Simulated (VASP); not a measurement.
# NdBPd3 (P1) in VASP: single point with PBE

Aim: the single point of NdBPd3 with PBE.

All numbers are computed with VASP 6.6.1; they aren't measurements. Logs are shortened: lines on timing, memory, paths and dates and some standing lists are left out, and cuts for length are marked.

### Step 1. The structure

The typed cell holds 5 atoms: a = 4.250 Å, b = 4.171 Å, c = 4.212 Å, α = 90.03°, β = 85.17°, γ = 88.27°.

The cell was built by a generator and needn't be a form met in nature.

### Step 2. Single point, PBE, collinear spin, typed start

Contents of INCAR:

```
  ALGO = Normal
  EDIFF = 1E-7
  ENCUT = 520
  GGA = PE
  ISIF = 2
  ISMEAR = -1
  ISPIN = 2
  LASPH = True
  LCHARG = True
  LELF = True
  LMAXMIX = 6
  LORBIT = 11
  LREAL = False
  LVHAR = True
  LWAVE = False
  MAGMOM = 0 0 0 0 -3.1
  NBANDS = 36
  NELM = 150
  PREC = Accurate
  SIGMA = 0.1
```

Contents of KPOINTS:

```
Automatic mesh
0
Gamma
  4 4 4
  0 0.5 0.5
```

Contents of POSCAR:

```
NdBPd3
1.0
    4.2454860000      0.0637690000      0.1784130000
    0.0637690000      4.1702220000     -0.0024080000
    0.1784130000     -0.0024080000      4.2084270000
B Pd Nd
1 3 1
Direct
    0.5070280000      0.4967210000      0.4744320000
    0.9928000000      0.5329430000      0.5151000000
    0.5244710000      0.9478760000      0.4791530000
    0.4833780000      0.5005720000      0.0235590000
    0.9809810000      0.9795990000      0.9832710000
```

Potentials or basis: VASP PAW PBE potentials, release 64 (B, Pd, Nd).

Run with:

```sh
$ cat potpaw_PBE.64/B/POTCAR potpaw_PBE.64/Pd/POTCAR potpaw_PBE.64/Nd/POTCAR > POTCAR
$ mpirun -np 1 vasp_std > vasp.out
```

OUTCAR:

```text
EDIFF = 1E-7
   ENCUT = 520
   GGA = PE
   ISIF = 2
   ISMEAR = -1
   ISPIN = 2
   LASPH = True
   LORBIT = 11
   LREAL = False
   NELM = 150
   PREC = Accurate

 ion  position               nearest neighbor table
   1  0.507  0.497  0.474-   3 1.89   4 1.91   2 2.10   2 2.18   3 2.29   4 2.31
   2  0.993  0.533  0.515-   1 2.10   1 2.18   3 2.61   5 2.71   4 2.81   3 2.88   5 2.92   4 2.92
                             5 3.04   4 3.11   4 3.12   3 3.21   5 3.22   3 3.27
   3  0.524  0.948  0.479-   1 1.89   1 2.29   2 2.61   4 2.70   5 2.73   2 2.88   4 2.95   5 3.00
                             5 3.00   4 3.01   2 3.21   4 3.24   5 3.24   2 3.27
   4  0.483  0.501  0.024-   1 1.91   1 2.31   3 2.70   2 2.81   5 2.90   2 2.92   5 2.95   3 2.95
                             5 2.98   3 3.01   5 3.11   2 3.11   2 3.12   3 3.24
   5  0.981  0.980  0.983-   2 2.71   3 2.73   4 2.90   2 2.92   4 2.95   4 2.98   3 3.00   3 3.00
                             2 3.04   4 3.11   2 3.22   3 3.24

  LATTYP: Found a triclinic cell.
 ALAT       =     5.7259475218
 B/A-ratio  =     0.7356350744
 C/A-ratio  =     0.7283877844
 COS(alpha) =     0.0005008321
 COS(beta)  =     0.0228224999
 COS(gamma) =     0.6731058706

  Lattice vectors:

 A1 = (   4.0670730000,   0.0661770000,  -4.0300140000)
 A2 = (  -0.1784130000,   0.0024080000,  -4.2084270000)
 A3 = (   0.0637690000,   4.1702220000,  -0.0024080000)

Analysis of symmetry for initial positions (statically):
=====================================================================
 Subroutine PRICEL returns:
 Original cell was already a primitive cell.

 Routine SETGRP: Setting up the symmetry group for a
 triclinic supercell.

 Subroutine GETGRP returns: Found  1 space group operations
 (whereof  1 operations were pure point group operations)
 out of a pool of  2 trial point group operations.

The static configuration has the point symmetry C_1 .

Analysis of symmetry for dynamics (positions and initial velocities):
=====================================================================
 Subroutine PRICEL returns:
 Original cell was already a primitive cell.

 Routine SETGRP: Setting up the symmetry group for a
 triclinic supercell.

 Subroutine GETGRP returns: Found  1 space group operations
 (whereof  1 operations were pure point group operations)
 out of a pool of  2 trial point group operations.

The dynamic configuration has the point symmetry C_1 .

Analysis of structural, dynamic, and magnetic symmetry:
=====================================================================
 Subroutine PRICEL returns:
 Original cell was already a primitive cell.

 Routine SETGRP: Setting up the symmetry group for a
 triclinic supercell.

 Subroutine GETGRP returns: Found  1 space group operations
 (whereof  1 operations were pure point group operations)
 out of a pool of  2 trial point group operations.

The overall configuration has the point symmetry C_1 .

 Subroutine INISYM returns: Found  1 space group operations
 (whereof  1 operations are pure point group operations),
 and found     1 'primitive' translations

----------------------------------------------------------------------------------------

                                     Primitive cell

  volume of cell :      74.3587

  direct lattice vectors                    reciprocal lattice vectors
     4.245486000  0.063769000  0.178413000     0.236019165 -0.003614869 -0.010007918
     0.063769000  4.170222000 -0.002408000    -0.003614869  0.239850832  0.000290489
     0.178413000 -0.002408000  4.208427000    -0.010007918  0.000290489  0.238042918

  length of vectors
     4.249711644  4.170710229  4.212207831     0.236258908  0.239878247  0.238253381

  position of ions in fractional coordinates (direct lattice)
     0.507028000  0.496721000  0.474432000
     0.992800000  0.532943000  0.515100000
     0.524471000  0.947876000  0.479153000
     0.483378000  0.500572000  0.023559000
     0.980981000  0.979599000  0.983271000

  ion indices of the primitive-cell ions
   primitive index   ion index
[... 37 lines left out ...]
 -0.250000  0.125000  0.125000      2.000000
  0.000000  0.375000  0.125000      2.000000
  0.250000  0.375000  0.125000      2.000000
[... 16 lines left out ...]
  0.500000  0.375000  0.375000      2.000000
 -0.250000  0.375000  0.375000      2.000000
 [... further k-points ...]
   k-points           NKPTS =     32   k-points in BZ     NKDIM =     32   number of bands    NBANDS=     36
   number of dos      NEDOS =    301   number of ions     NIONS =      5
   total plane-waves  NPLWV =  32768
   dimension x,y,z NGX =    32 NGY =   32 NGZ =   32
   dimension x,y,z NGXF=    64 NGYF=   64 NGZF=   64
   ions per type =               1   3   1
   NGX,Y,Z   is equivalent  to a cutoff of  12.52, 12.76, 12.63 a.u.
   NGXF,Y,Z  is equivalent  to a cutoff of  25.04, 25.51, 25.26 a.u.
 SYSTEM =  unknown system
   PREC   = accura    normal or accurate (medium, high low for compatibility)
   ISTART =      0    job   : 0-new  1-cont  2-samecut
   ICHARG =      2    charge: 1-file 2-atom 10-const
   ISPIN  =      2    spin polarized calculation?
   LNONCOLLINEAR =      F non collinear calculations
   LSORBIT =      F    spin-orbit coupling
   LASPH  =      T    aspherical Exc in radial PAW
   ENCUT  =  520.0 eV  38.22 Ry    6.18 a.u.   7.90  7.75  7.83*2*pi/ulx,y,z
   NELM   =    150;   NELMIN=  2; NELMDL= -5     # of ELM steps
   EDIFF  = 0.1E-06   stopping-criterion for ELM
   LREAL  =      F    real-space projection
   EDIFFG = 0.1E-05   stopping-criterion for IOM
   NSW    =      0    number of steps for IOM
   IBRION =     -1    ionic relax: 0-MD 1-quasi-New 2-CG
   NFREE  =      0    steps in history (QN), initial steepest desc. (CG)
   ISIF   =      2    stress and relaxation
   ISYM   =      2    0-nonsym 1-usesym 2-fastsym
   POTIM  = 0.5000    time-step for ionic-motion
   TEBEG  =    0.0;   TEEND  =   0.0 temperature during run
   PSTRESS=    0.0 pullay stress
   NELECT =      47.0000    total number of electrons
   NUPDOWN=      -1.0000    fix difference up-down
   EMIN   =  10.00;   EMAX   =-10.00  energy-range for DOS
   EFERMI =   0.00;   METHOD = LEGACY
   ISMEAR =    -1;   SIGMA  =   0.10  broadening in eV -4-tet -1-fermi 0-gaus
   EFERMI_NEDOS =   21; number of points for ismear=-14 and -15
   IALGO  =     38    algorithm
   IMIX   =      4    mixing-type and parameters
     AMIX     =   0.40;   BMIX     =  1.00
     AMIX_MAG =   1.60;   BMIX_MAG =  1.00
  volume/ion in A,a.u.               =      14.87       100.36
  Fermi-wavevector in a.u.,A,eV,Ry     =   1.404959  2.654987 26.856666  1.973909
  Thomas-Fermi vector in A             =   2.527468
   LORBIT       =     11    0 simple, 1 ext, 2 COOP (PROOUT), +10 PAW based schemes
   GGA     = PE    functional components
   LHFCALC =     F    Hartree Fock is set to
   AEXX    =    0.0000 exact exchange contribution
   IVDW    =     0    specifies the selected vdW correction
   LEPSILON=     F    determine dielectric tensor
   LRPA    =     F    only Hartree local field effects (RPA)
 spin polarized calculation
  energy-cutoff  :      520.00
  volume of cell :       74.36
 maximum number of plane-waves:      2016
   NGX = 15   NGY = 15   NGZ = 15

 number of electron      47.0000004 magnetization      -3.3304365

 Free energy of the ion-electron system (eV)
  ---------------------------------------------------
  ext. energy  EPLUGINS =         0.00000000
  ---------------------------------------------------
  free energy    TOTEN  =       -30.19833051 eV

  energy without entropy =      -29.98161044  energy(sigma->0) =      -30.08997047

 E-fermi :   9.7938     XC(G=0): -12.5668

 val. band max:        9.7886904063   @ k =   0.5000   0.1250   0.3750
 cond. band min:       9.7984519455   @ k =   0.5000  -0.3750   0.1250
 fundamental gap:      0.0097615392
 Fermi energy:         9.7938286961

 spin component 1

 k-point     1 :       0.0000    0.1250    0.1250
  band No.  band energies     occupation
      1     -25.9345      1.00000
      2      -7.7776      1.00000
      3      -7.6588      1.00000
      4      -7.6058      1.00000
      5      -0.9243      1.00000
      6       3.7564      1.00000
[... 901 lines left out ...]
     34      14.9528      0.00000
     35      15.2710      0.00000

 [... further k-points ...]

 spin component 2

 k-point     1 :       0.0000    0.1250    0.1250
  band No.  band energies     occupation
      1     -27.4028      1.00000
      2      -8.8297      1.00000
      3      -8.7270      1.00000
      4      -8.6767      1.00000
      5      -0.9214      1.00000
      6       3.7332      1.00000
[... 901 lines left out ...]
     34      14.5242      0.00000
     35      14.9518      0.00000

 [... further k-points ...]

 [bands above 35 left out]

------------------------ aborting loop because EDIFF is reached ----------------------------------------

  FORCE on cell =-STRESS in cart. coord.  units (eV):
  Direction    XX          YY          ZZ          XY          YZ          ZX
  --------------------------------------------------------------------------------------
  -------------------------------------------------------------------------------------
  Total       10.8250201     14.7179577     12.9429679     -0.5006036      1.1193284      0.4669906
  in kB      233.2425244    317.1221464    278.8771268    -10.7863112     24.1177364     10.0620664
  external PRESSURE =     276.4139325 kB  Pullay stress =       0.0000000 kB

 VOLUME and BASIS-vectors are now :
 -----------------------------------------------------------------------------
  energy-cutoff  :      520.00
  volume of cell :       74.36
      direct lattice vectors                 reciprocal lattice vectors
     4.245486000  0.063769000  0.178413000     0.236019165 -0.003614869 -0.010007918
     0.063769000  4.170222000 -0.002408000    -0.003614869  0.239850832  0.000290489
     0.178413000 -0.002408000  4.208427000    -0.010007918  0.000290489  0.238042918

 POSITION                                       TOTAL-FORCE (eV/Angst)
 -----------------------------------------------------------------------------------
      2.26890      2.10263      2.08588        -0.225876     -3.239408      2.352564
      4.34080      2.28456      2.34361         0.960593     -1.708754     -0.214036
      2.37257      3.98514      2.10777        -1.256875      4.397156      0.814725
      2.08830      2.11826      0.18418        -0.264322     -0.842493     -3.122427
      4.40264      4.14533      4.31069         0.786481      1.393499      0.169174
 -----------------------------------------------------------------------------------
    total drift:                               -0.000335      0.000629      0.000166

  FREE ENERGIE OF THE ION-ELECTRON SYSTEM (eV)
  ---------------------------------------------------
  free  energy   TOTEN  =       -30.1983305115 eV

  energy  without entropy=      -29.9816104358  energy(sigma->0) =      -30.08997047

 total charge

# of ion       s       p       d       f       tot
--------------------------------------------------
    1        0.740   1.176   0.000   0.000   1.916
    2        0.597   0.570   8.633   0.000   9.801
    3        0.626   0.627   8.676   0.000   9.929
    4        0.608   0.594   8.643   0.000   9.845
    5        2.018   5.448   0.551   3.274  11.291
--------------------------------------------------
tot          4.589   8.416  26.502   3.274  42.781

 magnetization (x)

# of ion       s       p       d       f       tot
--------------------------------------------------
    1        0.002   0.008   0.000   0.000   0.009
    2       -0.003  -0.010   0.017   0.000   0.004
    3       -0.001  -0.009   0.017   0.000   0.007
    4       -0.002  -0.009   0.010   0.000  -0.001
    5        0.010   0.113  -0.048  -3.130  -3.056
--------------------------------------------------
tot          0.006   0.091  -0.003  -3.130  -3.037
```

Run time: 11 min. Hardware: 1 thread of Intel Xeon Platinum 8488C (Sapphire Rapids), shared host; peak memory 0.3 GiB.

What came out:

```
Free energy                                           : -30.1983 eV
Pressure                                              : 27.6 GPa
Largest force                                         : 4.645 eV/Å
Band gap on the k mesh                                : none (metal or under the smearing width)
Net moment                                            : -3.33 μB per cell
Site moments                                          : B +0.01; Pd +0.00, +0.01, -0.00; Nd -3.06 μB
Valence electrons inside the program's atomic spheres : B 1.92; Pd 9.80, 9.93, 9.85; Nd 11.29
```

Forces in eV/Å, atoms in the order of the input:
```
B   -0.226 -3.239  2.353
Pd   0.961 -1.709 -0.214
Pd  -1.257  4.397  0.815
Pd  -0.264 -0.842 -3.122
Nd   0.786  1.393  0.169
```

Stress tensor (GPa, compression positive):
```
23.32 -1.08  1.01
-1.08 31.71  2.41
 1.01  2.41 27.89
```

Caveat: the k mesh is coarse (spacing up to 0.38 Å⁻¹), so the values aren't converged; the magnetic or orbital state may not be the lowest; so large a pressure means that the cell lies far from this level's equilibrium, or that cutoff or potentials fall short; spin-orbit coupling is left out, which moves the levels of the heavy elements; without U or exact exchange the f levels are misplaced, which can shift volumes; forces of over 1 eV/Å show positions far from the minimum, so gaps and moduli don't describe the material at rest. The state reached can hang on the start; a lower one may exist.
